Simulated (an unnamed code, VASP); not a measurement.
## One calculation of HfBrF3, two programs

```
Hf Br F
1.0
     4.56946    0.00000    0.00000
     0.00000    4.56946    0.00000
     0.00000    0.00000    4.56946
Hf Br F
1 1 3
Cartesian
  0.0000 0.0000 0.0000
  2.2847 2.2847 2.2847
  2.2847 2.2847 0.0000
  2.2847 0.0000 2.2847
  0.0000 2.2847 2.2847
```

Change from the starting cell: species swapped into the SrTaO3 type (Pm-3m, No. 221).

Alike in both runs: functional PBE; k mesh 8 × 8 × 8; occupations gaussian, width 0.1 eV; no spin polarisation.

The unnamed code relaxed the structure, and its values are those at the end. VASP's run is a single point on that final structure, the one shown.

|  | VASP | unnamed code |
| --- | --- | --- |
| version | VASP 6.6.1 | unnamed code |
| potentials or method | VASP PAW PBE potentials, release 64 (Hf_pv, Br, F) | scalar-relativistic, plane waves, PAW |
| plane-wave cutoff (eV) | 520 | 420 |
| valence electrons in the cell | 38 | 54 |

|  | VASP | unnamed code | unnamed code less VASP |
| --- | --- | --- | --- |
| gap on the k mesh at the Fermi level (eV) | none | none | - |
| pressure (GPa) | -0.3 | 0.0 | +0.34 |

A gap of «none» marks a metal or a gap that the smearing closes. The functional is the same, so the differences come from potentials, cutoffs and numerics. The two sets of potentials don't hold the same shells in valence.

The runs have no spin-orbit coupling, so splittings on Hf are missing.

Time and hardware:

- unnamed code: 8.1 s of wall time on 1 thread of an AMD EPYC 9R45 (Zen 5), started by `dft run input.yaml --threads 1 --pin off --max-ram 2048MiB --backend cpu --events-out ev --progress --plain --runs-dir out`.

Each run was timed once on a shared host, so it is rough. The unnamed code's time covers its whole relaxation, of 3 steps. The unnamed code was a development build.
